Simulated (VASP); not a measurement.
# Si16O (a cell with a defect) in VASP: molecular dynamics with PBEsol

Aim: the molecular dynamics of Si16O (a cell with a defect) with PBEsol.

Program: VASP 6.6.1. These are calculated values, not measurements. Logs are shortened: lines on timing, memory, paths and dates and some standing lists are left out, and cuts for length are marked.

### Step 1. The cell of the first run

The cell holds a defect, 17 atoms: a = 7.679 Å, b = 7.679 Å, c = 7.679 Å, α = 60.00°, β = 60.00°, γ = 60.00°.

### Step 2. Molecular dynamics, PBEsol, collinear spin, zero start

INCAR

```
PREC = Normal
ENCUT = 440
EDIFF = 1E-5
ISMEAR = -1
SIGMA = 0.05
LREAL = F
LASPH = T
NELM = 200
ALGO = Normal
ISIF = 2
LWAVE = F
LCHARG = F
ISPIN = 2
MAGMOM = 0 0 0 0 0 0 0 0 0 0 0 0 0 0 0 0 0
LORBIT = 11
GGA = PS
IBRION = 0
NSW = 40
POTIM = 1.0
TEBEG = 1500.0
TEEND = 1500.0
ISYM = 0
NELMIN = 4
RANDOM_SEED = 733394 0 0
MDALGO = 3
LANGEVIN_GAMMA = 50 50
GGA_COMPAT = F
MAXMIX = 40
```

KPOINTS

```
regular mesh
0
Gamma
  2 2 2
```

POSCAR

```
Si16O
1.0
    0.0000000000      5.4300000000      5.4300000000
    5.4300000000      0.0000000000      5.4300000000
    5.4300000000      5.4300000000      0.0000000000
Si O
16 1
Direct
    0.0029344800      0.0039214400     -0.0105366700
    0.1268175200      0.1287510900      0.1105783000
   -0.0406749200      0.0136642200      0.4765892800
    0.1200001400      0.1735306600      0.6240725900
    0.0000088200      0.5045799400      0.0085025500
    0.1301359000      0.6305223200      0.1279889300
    0.0084872200      0.5451241700      0.5008985900
    0.1338344400      0.6580878600      0.6350512800
    0.5004668800      0.0015572400     -0.0218944100
    0.6268800700      0.1315282100      0.0971451100
    0.4768111500     -0.0016814000      0.4706581100
    0.5880814400      0.1245563900      0.6050506400
    0.5043450700      0.5055236000     -0.0127016200
    0.6257261600      0.6275110000      0.1184333900
    0.5050921300      0.4993035500      0.4933372300
    0.6338178800      0.6272576500      0.6123855300
    0.9409580200      0.1980082600      0.5447426700
```

Potentials or basis: VASP PAW PBE potentials, release 64 (Si, O).

The run is started by

```
cat potpaw_PBE.64/Si/POTCAR potpaw_PBE.64/O/POTCAR > POTCAR
mpirun -np 1 vasp_std > vasp.out
```

OUTCAR:

```text
PREC = Normal
   ENCUT = 440
   EDIFF = 1E-5
   ISMEAR = -1
   LREAL = F
   LASPH = T
   NELM = 200
   ISIF = 2
   ISPIN = 2
   LORBIT = 11
   GGA = PS
   IBRION = 0
   NSW = 40
   POTIM = 1.0
   TEBEG = 1500.0
   ISYM = 0
   NELMIN = 4

 ion  position               nearest neighbor table
   1  0.003  0.004  0.989-   4 2.32   2 2.32   6 2.34  10 2.36
   2  0.127  0.129  0.111-   3 2.32   1 2.32   9 2.34   5 2.36
   3  0.959  0.014  0.477-  17 1.66   2 2.32   8 2.32  12 2.33   4 2.94
   4  0.120  0.174  0.624-  17 1.66   1 2.32  11 2.32   7 2.33   3 2.94
   5  0.000  0.505  0.009-  14 2.35   6 2.36   8 2.36   2 2.36
   6  0.130  0.631  0.128-   1 2.34  13 2.35   5 2.36   7 2.36
   7  0.008  0.545  0.501-   4 2.33   8 2.34   6 2.36  16 2.38
   8  0.134  0.658  0.635-   3 2.32   7 2.34  15 2.36   5 2.36
   9  0.500  0.002  0.978-   2 2.34  14 2.35  10 2.35  12 2.36
  10  0.627  0.132  0.097-  13 2.35  11 2.35   9 2.35   1 2.36
  11  0.477  0.998  0.471-   4 2.32  12 2.33  16 2.35  10 2.35
  12  0.588  0.125  0.605-   3 2.33  11 2.33   9 2.36  15 2.38
  13  0.504  0.506  0.987-  10 2.35  14 2.35   6 2.35  16 2.35
  14  0.626  0.628  0.118-   9 2.35  13 2.35   5 2.35  15 2.35
  15  0.505  0.499  0.493-  14 2.35   8 2.36  16 2.36  12 2.38
  16  0.634  0.627  0.612-  13 2.35  11 2.35  15 2.36   7 2.38
  17  0.941  0.198  0.545-   4 1.66   3 1.66

IMPORTANT INFORMATION: All symmetrisations will be switched off!
NOSYMM: (Re-)initialisation of all symmetry stuff for point group C_1.

----------------------------------------------------------------------------------------

                                     Primitive cell

  volume of cell :     320.2060

  direct lattice vectors                    reciprocal lattice vectors
     0.000000000  5.430000000  5.430000000    -0.092081031  0.092081031  0.092081031
     5.430000000  0.000000000  5.430000000     0.092081031 -0.092081031  0.092081031
     5.430000000  5.430000000  0.000000000     0.092081031  0.092081031 -0.092081031

  length of vectors
     7.679179644  7.679179644  7.679179644     0.159489025  0.159489025  0.159489025

  position of ions in fractional coordinates (direct lattice)
     0.002934480  0.003921440  0.989463330
     0.126817520  0.128751090  0.110578300
     0.959325080  0.013664220  0.476589280
     0.120000140  0.173530660  0.624072590
     0.000008820  0.504579940  0.008502550
     0.130135900  0.630522320  0.127988930
[... 9 lines left out ...]
     0.633817880  0.627257650  0.612385530
     0.940958020  0.198008260  0.544742670

  ion indices of the primitive-cell ions
   primitive index   ion index
                 1           1
                 2           2
                 3           3
                 4           4
                 5           5
                 6           6
[... 9 lines left out ...]
                16          16
                17          17

----------------------------------------------------------------------------------------

 KPOINTS: regular mesh

Automatic generation of k-mesh.
 Grid dimensions read from file:
 generate k-points for:    2    2    2

 Generating k-lattice:

  Cartesian coordinates                     Fractional coordinates (reciprocal lattice)
    -0.046040516  0.046040516  0.046040516     0.500000000  0.000000000  0.000000000
     0.046040516 -0.046040516  0.046040516     0.000000000  0.500000000  0.000000000
     0.046040516  0.046040516 -0.046040516     0.000000000  0.000000000  0.500000000

  Length of vectors
     0.079744512  0.079744512  0.079744512

  Shift w.r.t. Gamma in fractional coordinates (k-lattice)
     0.000000000  0.000000000  0.000000000

 Subroutine IBZKPT returns following result:
 ===========================================

 Found      8 irreducible k-points:

 Following reciprocal coordinates:
            Coordinates               Weight
  0.000000  0.000000  0.000000      1.000000
  0.500000  0.000000  0.000000      1.000000
  0.000000  0.500000  0.000000      1.000000
  0.000000  0.000000  0.500000      1.000000
  0.500000  0.500000  0.500000      1.000000
  0.500000  0.500000  0.000000      1.000000
  0.000000  0.500000  0.500000      1.000000
  0.500000  0.000000  0.500000      1.000000
   k-points           NKPTS =      8   k-points in BZ     NKDIM =      8   number of bands    NBANDS=     44
   number of dos      NEDOS =    301   number of ions     NIONS =     17
   total plane-waves  NPLWV =  64000
   dimension x,y,z NGX =    40 NGY =   40 NGZ =   40
   dimension x,y,z NGXF=    80 NGYF=   80 NGZF=   80
   ions per type =              16   1
   NGX,Y,Z   is equivalent  to a cutoff of   8.66,  8.66,  8.66 a.u.
   NGXF,Y,Z  is equivalent  to a cutoff of  17.32, 17.32, 17.32 a.u.
 SYSTEM =  unknown system
   PREC   = normal    normal or accurate (medium, high low for compatibility)
   ISTART =      0    job   : 0-new  1-cont  2-samecut
   ICHARG =      2    charge: 1-file 2-atom 10-const
   ISPIN  =      2    spin polarized calculation?
   LNONCOLLINEAR =      F non collinear calculations
   LSORBIT =      F    spin-orbit coupling
   LASPH  =      T    aspherical Exc in radial PAW
   ENCUT  =  440.0 eV  32.34 Ry    5.69 a.u.  13.13 13.13 13.13*2*pi/ulx,y,z
   NELM   =    200;   NELMIN=  4; NELMDL= -5     # of ELM steps
   EDIFF  = 0.1E-04   stopping-criterion for ELM
   LREAL  =      F    real-space projection
   EDIFFG = 0.1E-03   stopping-criterion for IOM
   NSW    =     40    number of steps for IOM
   IBRION =      0    ionic relax: 0-MD 1-quasi-New 2-CG
   NFREE  =      0    steps in history (QN), initial steepest desc. (CG)
   ISIF   =      2    stress and relaxation
   ISYM   =      0    0-nonsym 1-usesym 2-fastsym
   POTIM  = 1.0000    time-step for ionic-motion
   TEBEG  = 1500.0;   TEEND  =1500.0 temperature during run
   PSTRESS=    0.0 pullay stress
   NELECT =      70.0000    total number of electrons
   NUPDOWN=      -1.0000    fix difference up-down
   EMIN   =  10.00;   EMAX   =-10.00  energy-range for DOS
   EFERMI =   0.00;   METHOD = LEGACY
   ISMEAR =    -1;   SIGMA  =   0.05  broadening in eV -4-tet -1-fermi 0-gaus
   EFERMI_NEDOS =   21; number of points for ismear=-14 and -15
   IALGO  =     38    algorithm
   IMIX   =      4    mixing-type and parameters
     AMIX     =   0.40;   BMIX     =  1.00
     AMIX_MAG =   1.60;   BMIX_MAG =  1.00
  volume/ion in A,a.u.               =      18.84       127.11
  Fermi-wavevector in a.u.,A,eV,Ry     =   0.986199  1.863645 13.232857  0.972588
  Thomas-Fermi vector in A             =   2.117562
   LORBIT       =     11    0 simple, 1 ext, 2 COOP (PROOUT), +10 PAW based schemes
   GGA     = PS    functional components
   LHFCALC =     F    Hartree Fock is set to
   AEXX    =    0.0000 exact exchange contribution
   IVDW    =     0    specifies the selected vdW correction
   LEPSILON=     F    determine dielectric tensor
   LRPA    =     F    only Hartree local field effects (RPA)
 molecular dynamics for ions
 spin polarized calculation
  energy-cutoff  :      440.00
  volume of cell :      320.21
 maximum number of plane-waves:      6754
   NGX = 27   NGY = 27   NGZ = 27

--------------------------------------- Ionic step        1  -------------------------------------------

 number of electron      69.9999991 magnetization      -0.0000000

 number of electron      69.9999991 magnetization       0.0000000

 Free energy of the ion-electron system (eV)
  ---------------------------------------------------
  ext. energy  EPLUGINS =         0.00000000
  ---------------------------------------------------
  free energy    TOTEN  =       -98.32178585 eV

  energy without entropy =      -98.31893305  energy(sigma->0) =      -98.32035945

------------------------ aborting loop because EDIFF is reached ----------------------------------------

  FORCE on cell =-STRESS in cart. coord.  units (eV):
  Direction    XX          YY          ZZ          XY          YZ          ZX
  --------------------------------------------------------------------------------------
  -------------------------------------------------------------------------------------
  Total        4.4126039      4.3380106      4.9917639      2.8915506      2.1665579      2.0468404
  in kB       22.0788292     21.7055956     24.9767044     14.4681129     10.8405521     10.2415354
  external PRESSURE =      22.9203764 kB  Pullay stress =       0.0000000 kB
[... 164 lines left out ...]
  ENERGY OF THE ELECTRON-ION-THERMOSTAT SYSTEM (eV)
  ---------------------------------------------------
% ion-electron   TOTEN  =       -98.261417  see above
  kinetic energy EKIN   =         3.156077
  kin. lattice  EKIN_LAT=         0.000000  (temperature 1436.26 K)
  nose potential ES     =         0.000000
  nose kinetic   EPS    =         0.000000
  ---------------------------------------------------
  total energy   ETOTAL =       -95.105340 eV

[... ionic steps 4 to 37 ...]

--------------------------------------- Ionic step       38  -------------------------------------------

 number of electron      70.0000008 magnetization      -0.0000021

 number of electron      70.0000008 magnetization       0.0000009
[... 123 lines left out ...]
 number of electron      69.9999991 magnetization       0.0000015

 number of electron      69.9999991 magnetization      -0.0000001

 Free energy of the ion-electron system (eV)
  ---------------------------------------------------
  ext. energy  EPLUGINS =         0.00000000
  ---------------------------------------------------
  free energy    TOTEN  =       -95.81695917 eV

  energy without entropy =      -95.79905574  energy(sigma->0) =      -95.80800746

 E-fermi :   6.1694     XC(G=0):  -9.7106

 val. band max:        6.1057904512   @ k =   0.0000   0.0000   0.0000
 cond. band min:       6.2427151301   @ k =   0.0000   0.0000   0.0000
 fundamental gap:      0.1369246789
 Fermi energy:         6.1693601178

 spin component 1

 k-point     1 :       0.0000    0.0000    0.0000
  band No.  band energies     occupation
      1     -14.7893      1.00000
      2      -5.9650      1.00000
      3      -4.8914      1.00000
      4      -4.0191      1.00000
      5      -3.7102      1.00000
      6      -3.3295      1.00000
[... 365 lines left out ...]
     43       8.7929      0.00000
     44       9.1150      0.00000
 Fermi energy:         6.1693601178

 spin component 2

 k-point     1 :       0.0000    0.0000    0.0000
  band No.  band energies     occupation
      1     -14.7893      1.00000
      2      -5.9650      1.00000
      3      -4.8914      1.00000
      4      -4.0191      1.00000
      5      -3.7102      1.00000
      6      -3.3295      1.00000
[... 415 lines left out ...]
  ENERGY OF THE ELECTRON-ION-THERMOSTAT SYSTEM (eV)
  ---------------------------------------------------
% ion-electron   TOTEN  =       -95.816959  see above
  kinetic energy EKIN   =         2.916618
  kin. lattice  EKIN_LAT=         0.000000  (temperature 1327.28 K)
  nose potential ES     =         0.000000
  nose kinetic   EPS    =         0.000000
  ---------------------------------------------------
  total energy   ETOTAL =       -92.900341 eV

 total charge

# of ion       s       p       d       tot
------------------------------------------
    1        0.755   0.984   0.000   1.739
    2        0.759   0.925   0.000   1.684
    3        0.752   0.928   0.000   1.680
    4        0.750   0.984   0.000   1.735
    5        0.747   0.952   0.000   1.700
    6        0.747   0.903   0.000   1.650
[... 9 lines left out ...]
   16        0.753   0.875   0.000   1.627
   17        1.581   3.612   0.000   5.193
--------------------------------------------------
tot         13.635  18.585   0.000  32.220

 magnetization (x)

# of ion       s       p       d       tot
------------------------------------------
    1       -0.000   0.000   0.000  -0.000
    2        0.000   0.000   0.000   0.000
    3       -0.000   0.000   0.000   0.000
    4        0.000   0.000   0.000   0.000
    5        0.000   0.000   0.000   0.000
    6        0.000  -0.000   0.000  -0.000
[... 9 lines left out ...]
   16        0.000   0.000   0.000   0.000
   17       -0.000  -0.000   0.000  -0.000
--------------------------------------------------
tot         -0.000   0.000   0.000   0.000
```

It took 66 min on 1 thread of Intel Xeon 8259CL, shared host; peak memory 0.56 GiB.

What came out:

| Quantity | Value |
| --- | --- |
| Valence electrons inside the program's atomic spheres | Si 1.74, 1.68, 1.70, 1.65, 1.75, 1.77, 1.63, 1.76, 1.67 (each value once); O 5.19 |

The path:
| step | potential energy change (eV) | largest force (eV/Å) | pressure (GPa) | volume (Å³) | temperature (K) |
| --- | --- | --- | --- | --- | --- |
| 1 | 0.0000 | 0.0822 | 2.29 | 320.21 | 1452 |
| 2 | 0.0145 | 0.3349 | 2.20 | 320.21 | 1488 |
| 3 | 0.0604 | 0.6235 | 2.17 | 320.21 | 1436 |
| 4 | 0.1286 | 0.9199 | 2.18 | 320.21 | 1423 |
| 5 | 0.2256 | 1.2384 | 2.24 | 320.21 | 1381 |
| 6 | 0.3444 | 1.5611 | 2.28 | 320.21 | 1327 |
| 7 | 0.4890 | 1.9166 | 2.36 | 320.21 | 1293 |
| 8 | 0.6451 | 2.1953 | 2.42 | 320.21 | 1258 |
| 9 | 0.8380 | 2.5536 | 2.57 | 320.21 | 1242 |
| 10 | 1.0379 | 2.9220 | 2.61 | 320.21 | 1243 |
| 11 | 1.2352 | 3.2604 | 2.75 | 320.21 | 1298 |
| 12 | 1.4223 | 3.5390 | 2.87 | 320.21 | 1337 |
| 13 | 1.5981 | 3.7485 | 2.99 | 320.21 | 1346 |
| 14 | 1.7678 | 3.8880 | 3.06 | 320.21 | 1208 |
| 15 | 1.9130 | 3.9284 | 3.14 | 320.21 | 1058 |
| 16 | 2.0161 | 3.7217 | 3.12 | 320.21 | 1104 |
| 17 | 2.0912 | 3.4007 | 3.07 | 320.21 | 1158 |
| 18 | 2.1701 | 3.1612 | 3.05 | 320.21 | 1175 |
| 19 | 2.2599 | 3.2899 | 3.01 | 320.21 | 1300 |
| 20 | 2.3766 | 3.5306 | 2.97 | 320.21 | 1352 |
| 21 | 2.4894 | 3.7214 | 3.00 | 320.21 | 1073 |
| 22 | 2.5867 | 3.8434 | 2.98 | 320.21 | 960 |
| 23 | 2.6148 | 3.8465 | 2.90 | 320.21 | 992 |
| 24 | 2.6400 | 3.8235 | 2.85 | 320.21 | 1018 |
| 25 | 2.6432 | 3.9501 | 2.81 | 320.21 | 1046 |
| 26 | 2.6488 | 3.9881 | 2.71 | 320.21 | 1034 |
| 27 | 2.6489 | 3.9643 | 2.62 | 320.21 | 1013 |
| 28 | 2.6460 | 3.8489 | 2.60 | 320.21 | 1018 |
| 29 | 2.6257 | 3.7120 | 2.61 | 320.21 | 991 |
| 30 | 2.6130 | 3.7741 | 2.65 | 320.21 | 1075 |
| 31 | 2.5935 | 3.8911 | 2.74 | 320.21 | 1205 |
| 32 | 2.5751 | 3.9704 | 2.85 | 320.21 | 1173 |
| 33 | 2.5720 | 4.0941 | 2.91 | 320.21 | 1149 |
| 34 | 2.5720 | 4.2945 | 2.97 | 320.21 | 1204 |
| 35 | 2.5724 | 5.0932 | 3.05 | 320.21 | 1319 |
| 36 | 2.5820 | 5.6909 | 3.10 | 320.21 | 1405 |
| 37 | 2.5538 | 5.6217 | 3.05 | 320.21 | 1446 |
| 38 | 2.5217 | 5.0780 | 2.98 | 320.21 | 1498 |
| 39 | 2.5156 | 4.3552 | 2.89 | 320.21 | 1483 |
| 40 | 2.5048 | 3.3704 | 2.75 | 320.21 | 1327 |

Caveat: the k points lie up to 0.50 Å⁻¹ apart; the cutoff is under 1.25 times the usual one of these potentials, so pressure, stress and relaxed cells hold a basis-set (Pulay) error; the PAW data sets were made with another functional, which shifts forces and pressure a little.
